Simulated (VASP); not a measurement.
# Sb2As2C (I4/mmm) in VASP: single point with PBE

Aim: the single point of Sb2As2C with PBE.

All numbers are computed with VASP 6.6.1; they aren't measurements. Logs are shortened: lines on timing, memory, paths and dates and some standing lists are left out, and cuts for length are marked.

## (1) The cell of the first run

The structure is tetragonal, space group I4/mmm (No. 139). The conventional cell has a = 4.576 Å, b = 4.576 Å, c = 11.264 Å, α = 90.00°, β = 90.00°, γ = 90.00°. Sb (site symmetry 4mm) has 4 As at 2.71 Å and 1 Sb at 2.73 Å as nearest neighbours. As (site symmetry -4m2) has 4 Sb at 2.71 Å as nearest neighbours. Around C (site symmetry 4/mmm) lie 8 Sb at 3.51 Å and 8 As at 3.63 Å.

The cell was built by a generator and needn't be a form met in nature.

## (2) Single point, PBE (species swapped into the ErSi2Rh2 type (I4/mmm, No. 139))

Contents of INCAR:

```
  ALGO = Normal
  EDIFF = 1E-6
  ENCUT = 520
  GGA = PE
  ISIF = 2
  ISMEAR = 0
  LASPH = T
  LCHARG = F
  LREAL = F
  LWAVE = F
  NBANDS = 20
  NELM = 100
  PREC = Accurate
  SIGMA = 0.1
```

Contents of KPOINTS:

```
k-points
0
Gamma
  6 6 6
```

Contents of POSCAR:

```
Sb2As2C
1.0
   -2.2880801900      2.2880801900      5.6317587700
    2.2880801900     -2.2880801900      5.6317587700
    2.2880801900      2.2880801900     -5.6317587700
Sb As C
2 2 1
Direct
    0.6213253700      0.6213253700      0.0000000000
    0.3786746300      0.3786746300      0.0000000000
    0.7500000000      0.2500000000      0.5000000000
    0.2500000000      0.7500000000      0.5000000000
    0.0000000000      0.0000000000      0.0000000000
```

Potentials or basis: VASP PAW PBE potentials, release 64 (Sb, As, C).

Started as:

```sh
$ cat potpaw_PBE.64/Sb/POTCAR potpaw_PBE.64/As/POTCAR potpaw_PBE.64/C/POTCAR > POTCAR
$ mpirun -np 1 vasp_std > vasp.out
```

OUTCAR:

```text
EDIFF = 1E-6
   ENCUT = 520
   GGA = PE
   ISIF = 2
   ISMEAR = 0
   LASPH = T
   LREAL = F
   NELM = 100
   PREC = Accurate

 ion  position               nearest neighbor table
   1  0.621  0.621  0.000-   4 2.71   3 2.71   3 2.71   4 2.71   2 2.73
   2  0.379  0.379  0.000-   4 2.71   3 2.71   3 2.71   4 2.71   1 2.73
   3  0.750  0.250  0.500-   2 2.71   1 2.71   2 2.71   1 2.71
   4  0.250  0.750  0.500-   2 2.71   1 2.71   2 2.71   1 2.71
   5  0.000  0.000  0.000-

  LATTYP: Found a body centered tetragonal cell.
 ALAT       =     4.5761603800
 C/A-ratio  =     2.4613467634

  Lattice vectors:

 A1 = (  -2.2880801900,   2.2880801900,   5.6317587700)
 A2 = (   2.2880801900,  -2.2880801900,   5.6317587700)
 A3 = (   2.2880801900,   2.2880801900,  -5.6317587700)

Analysis of symmetry for initial positions (statically):
=====================================================================
 Subroutine PRICEL returns:
 Original cell was already a primitive cell.

 Routine SETGRP: Setting up the symmetry group for a
 body centered tetragonal supercell.

 Subroutine GETGRP returns: Found 16 space group operations
 (whereof 16 operations were pure point group operations)
 out of a pool of 16 trial point group operations.

The static configuration has the point symmetry D_4h.

Analysis of symmetry for dynamics (positions and initial velocities):
=====================================================================
 Subroutine PRICEL returns:
 Original cell was already a primitive cell.

 Routine SETGRP: Setting up the symmetry group for a
 body centered tetragonal supercell.

 Subroutine GETGRP returns: Found 16 space group operations
 (whereof 16 operations were pure point group operations)
 out of a pool of 16 trial point group operations.

The dynamic configuration has the point symmetry D_4h.

 Subroutine INISYM returns: Found 16 space group operations
 (whereof 16 operations are pure point group operations),
 and found     1 'primitive' translations

----------------------------------------------------------------------------------------

                                     Primitive cell

[... 93 lines left out ...]
   LASPH  =      T    aspherical Exc in radial PAW
   ENCUT  =  520.0 eV  38.22 Ry    6.18 a.u.  12.08 12.08 12.08*2*pi/ulx,y,z
   NELM   =    100;   NELMIN=  2; NELMDL= -5     # of ELM steps
   EDIFF  = 0.1E-05   stopping-criterion for ELM
   LREAL  =      F    real-space projection
   EDIFFG = 0.1E-04   stopping-criterion for IOM
   NSW    =      0    number of steps for IOM
   IBRION =     -1    ionic relax: 0-MD 1-quasi-New 2-CG
   NFREE  =      0    steps in history (QN), initial steepest desc. (CG)
   ISIF   =      2    stress and relaxation
   ISYM   =      2    0-nonsym 1-usesym 2-fastsym
   POTIM  = 0.5000    time-step for ionic-motion
   TEBEG  =    0.0;   TEEND  =   0.0 temperature during run
   PSTRESS=    0.0 pullay stress
   NELECT =      24.0000    total number of electrons
   NUPDOWN=      -1.0000    fix difference up-down
   EMIN   =  10.00;   EMAX   =-10.00  energy-range for DOS
   EFERMI =   0.00;   METHOD = LEGACY
   ISMEAR =     0;   SIGMA  =   0.10  broadening in eV -4-tet -1-fermi 0-gaus
   EFERMI_NEDOS =   21; number of points for ismear=-14 and -15
   IALGO  =     38    algorithm
   IMIX   =      4    mixing-type and parameters
     AMIX     =   0.40;   BMIX     =  1.00
     AMIX_MAG =   1.60;   BMIX_MAG =  1.00
  volume/ion in A,a.u.               =      23.59       159.17
  Fermi-wavevector in a.u.,A,eV,Ry     =   0.962934  1.819681 12.615885  0.927241
  Thomas-Fermi vector in A             =   2.092436
   LORBIT       =      0    0 simple, 1 ext, 2 COOP (PROOUT), +10 PAW based schemes
   GGA     = PE    functional components
   LHFCALC =     F    Hartree Fock is set to
   AEXX    =    0.0000 exact exchange contribution
   IVDW    =     0    specifies the selected vdW correction
   LEPSILON=     F    determine dielectric tensor
   LRPA    =     F    only Hartree local field effects (RPA)
 non-spin polarized calculation
 Gauss-broadening in eV      SIGMA  =   0.10
  energy-cutoff  :      520.00
  volume of cell :      117.94
 maximum number of plane-waves:      3220
   NGX = 25   NGY = 25   NGZ = 25

 number of electron      23.9999999 magnetization

 Free energy of the ion-electron system (eV)
  ---------------------------------------------------
  ext. energy  EPLUGINS =         0.00000000
  ---------------------------------------------------
  free energy    TOTEN  =       -18.01748182 eV

  energy without entropy =      -17.98234750  energy(sigma->0) =      -17.99991466

 E-fermi :   5.5192     XC(G=0):  -9.6299

 val. band max:        5.5147572255   @ k =  -0.3333  -0.3333   0.3333
 cond. band min:       5.5203502738   @ k =   0.3333   0.0000  -0.0000
 fundamental gap:      0.0055930484
 Fermi energy:         5.5191801758

 k-point     1 :       0.0000    0.0000    0.0000
  band No.  band energies     occupation
      1      -8.7485      2.00000
      2      -4.0674      2.00000
      3      -3.7518      2.00000
      4      -3.3352      2.00000
      5      -2.0046      2.00000
      6       0.3525      2.00000
[... 541 lines left out ...]
     19       9.0392      0.00000
     20       9.8422      0.00000

 [... further k-points ...]

------------------------ aborting loop because EDIFF is reached ----------------------------------------

  FORCE on cell =-STRESS in cart. coord.  units (eV):
  Direction    XX          YY          ZZ          XY          YZ          ZX
  --------------------------------------------------------------------------------------
  -------------------------------------------------------------------------------------
  Total        3.8531806      3.8531806      7.5878327      0.0000000     -0.0000000     -0.0000000
  in kB       52.3459910     52.3459910    103.0817562      0.0000000     -0.0000000     -0.0000000
  external PRESSURE =      69.2579127 kB  Pullay stress =       0.0000000 kB

 VOLUME and BASIS-vectors are now :
 -----------------------------------------------------------------------------
  energy-cutoff  :      520.00
  volume of cell :      117.94
      direct lattice vectors                 reciprocal lattice vectors
    -2.288080190  2.288080190  5.631758770     0.000000000  0.218523810  0.088782212
     2.288080190 -2.288080190  5.631758770     0.218523810  0.000000000  0.088782212
     2.288080190  2.288080190 -5.631758770     0.218523810  0.218523810  0.000000000

 POSITION                                       TOTAL-FORCE (eV/Angst)
 -----------------------------------------------------------------------------------
      0.00000      0.00000      6.99831        -0.000000     -0.000000      0.571587
      0.00000      0.00000      4.26521         0.000000      0.000000     -0.571587
      0.00000      2.28808      2.81588         0.000000      0.000000      0.000000
      2.28808      0.00000      2.81588         0.000000      0.000000      0.000000
      0.00000      0.00000      0.00000         0.000000      0.000000      0.000000
 -----------------------------------------------------------------------------------
    total drift:                                0.000000     -0.000000      0.000000

  FREE ENERGIE OF THE ION-ELECTRON SYSTEM (eV)
  ---------------------------------------------------
  free  energy   TOTEN  =       -18.0174818240 eV

  energy  without entropy=      -17.9823475035  energy(sigma->0) =      -17.99991466
```

OSZICAR:

```text
N       E                     dE             d eps       ncg     rms          rms(c)
DAV:   1     0.983936356708E+02    0.98394E+02   -0.88662E+03  1200   0.985E+02
DAV:   2    -0.986168599843E+01   -0.10826E+03   -0.10586E+03  1548   0.155E+02
DAV:   3    -0.183271359482E+02   -0.84654E+01   -0.81982E+01  1468   0.458E+01
DAV:   4    -0.185071665264E+02   -0.18003E+00   -0.17871E+00  1380   0.678E+00
DAV:   5    -0.185097139974E+02   -0.25475E-02   -0.25470E-02  1440   0.871E-01    0.683E+00
DAV:   6    -0.200346174763E+02   -0.15249E+01   -0.34183E+01  1564   0.100E+01    0.813E+00
DAV:   7    -0.180540570261E+02    0.19806E+01   -0.43108E+00  1572   0.507E+00    0.327E+00
DAV:   8    -0.181758501566E+02   -0.12179E+00   -0.27020E+00  1384   0.336E+00    0.302E+00
DAV:   9    -0.180891415775E+02    0.86709E-01   -0.30292E+00  1608   0.283E+00    0.187E+00
DAV:  10    -0.180196687154E+02    0.69473E-01   -0.54774E-01  1560   0.131E+00    0.398E-01
DAV:  11    -0.180174171784E+02    0.22515E-02   -0.26341E-02  1276   0.499E-01    0.804E-02
DAV:  12    -0.180175115358E+02   -0.94357E-04   -0.16845E-03  1240   0.153E-01    0.413E-02
DAV:  13    -0.180175084183E+02    0.31175E-05   -0.76735E-04  1612   0.544E-02    0.415E-02
DAV:  14    -0.180174811326E+02    0.27286E-04   -0.25367E-04  1536   0.320E-02    0.794E-03
DAV:  15    -0.180174818240E+02   -0.69143E-06   -0.53746E-06  1216   0.126E-02
   1 F= -.18017482E+02 E0= -.17999915E+02  d E =-.351343E-01
```

It took 83 s on 1 thread of AMD EPYC 9R14 (Zen 4), shared host; peak memory 0.32 GiB.

What came out:

- Free energy: -18.0175 eV
- Pressure: 6.9 GPa
- Largest force: 0.572 eV/Å
- Band gap on the k mesh: none (metal or under the smearing width)

Forces in eV/Å, atoms in the order of the input:
```
Sb   0.000  0.000  0.572
Sb   0.000  0.000 -0.572
As   0.000  0.000  0.000
As   0.000  0.000  0.000
C    0.000  0.000  0.000
```

Levels at points of the mesh, in eV from the Fermi level:
```tsv
k point	band 10	band 11	band 12	band 13	band 14	band 15
(0.00, 0.00, 0.00)	-1.84	-1.05	-0.04	-0.04	0.16	1.69
(0.50, 0.00, 0.00)	-2.92	-0.59	-0.11	-0.03	0.73	1.40
(0.50, 0.50, 0.00)	-1.78	0.44	0.48	1.74	1.75	1.94
(0.50, 0.50, 0.50)	-1.42	-0.76	-0.60	-0.04	-0.03	-0.03
```
